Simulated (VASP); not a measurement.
These are PBEsol GGA, VASP's PBE PAW potentials (set 64) (plane waves; VASP 6.6.1) values and carry that method's errors.

VASP input:

### INCAR
```
DIPOL = 0.5 0.5 0.5
SIGMA = 0.05
LASPH = .TRUE.
NELM = 100   ! most electronic steps
SYSTEM = CuCl(110) slab
LDIPOL = .TRUE.
LREAL = .FALSE.
LMAXMIX = 4
EDIFF = 1E-6
ALGO = Normal   ! blocked Davidson
IDIPOL = 3
LORBIT = 11   ! lm-projected
ENCUT = 400
LWAVE = .FALSE.
ISMEAR = 0
GGA = PS   ! PBEsol
LCHARG = .FALSE.
PREC = Normal
NELMIN = 4
LVHAR = .TRUE.
```

### KPOINTS
```
Automatic mesh
0
Gamma
4 5 1
0 0 0
```

**POSCAR**
```
CuCl(110) slab
51.8032590
  0.1021666768   0.0000000000   0.0000000000
  0.0000000000   0.0722427559   0.0000000000
  0.0000000000   0.0000000000   0.4999999959
Cu Cl
6 6
Cartesian
  0.0926343929   0.0000000000   0.3261824962
  0.0638915035   0.0361213779   0.3046833347
  0.0968717856   0.0000000000   0.2777384451
  0.0457884472   0.0361213779   0.2222615508
  0.0128081651   0.0000000000   0.1953166612
  0.0415510545   0.0361213779   0.1738174997
  0.0286960038   0.0000000000   0.3050949193
  0.0769739113   0.0361213779   0.3452816296
  0.0240574408   0.0000000000   0.2364538558
  0.0751407792   0.0361213779   0.2635461401
  0.0258905729   0.0000000000   0.1547183663
  0.0797793422   0.0361213779   0.1949050767
```

POTCAR, in this order: Cu Cl (PBE.64 set). Program: vasp_std. Read from the step before: WAVECAR.

Predict the energy per atom (σ→0), band gap (on the k-mesh).

| Quantity | Value |
|---|---|
| energy per atom (σ→0) | -3.554 eV/atom |
| band gap (on the k-mesh) | 1.55 eV |

### OSZICAR
```
       N       E                     dE             d eps       ncg     rms          rms(c)
DAV:   1    -0.426421195882E+02   -0.42642E+02   -0.49250E-04  2048   0.730E-01    0.481E-02
DAV:   2    -0.426420787720E+02    0.40816E-04   -0.67765E-04  1600   0.990E-01    0.357E-02
DAV:   3    -0.426420533709E+02    0.25401E-04   -0.14530E-04  1648   0.407E-01    0.104E-02
DAV:   4    -0.426420521145E+02    0.12563E-05   -0.18444E-05  1720   0.310E-02    0.941E-03
DAV:   5    -0.426420510820E+02    0.10325E-05   -0.43198E-06  1136   0.420E-02    0.543E-03
DAV:   6    -0.426420501463E+02    0.93567E-06   -0.36531E-06  1072   0.439E-02
   1 F= -.42642050E+02 E0= -.42642050E+02  d E =-.133930E-16
```

The cell is a thin slab with vacuum, built from CuCl (zinc blende): (110) face. Its atoms have moved far from their zinc blende sites, with Cu–Cu contacts of only 2.52 to 2.64 Å, so the energy and gap are those of a strongly distorted slab, not of a zinc blende film.
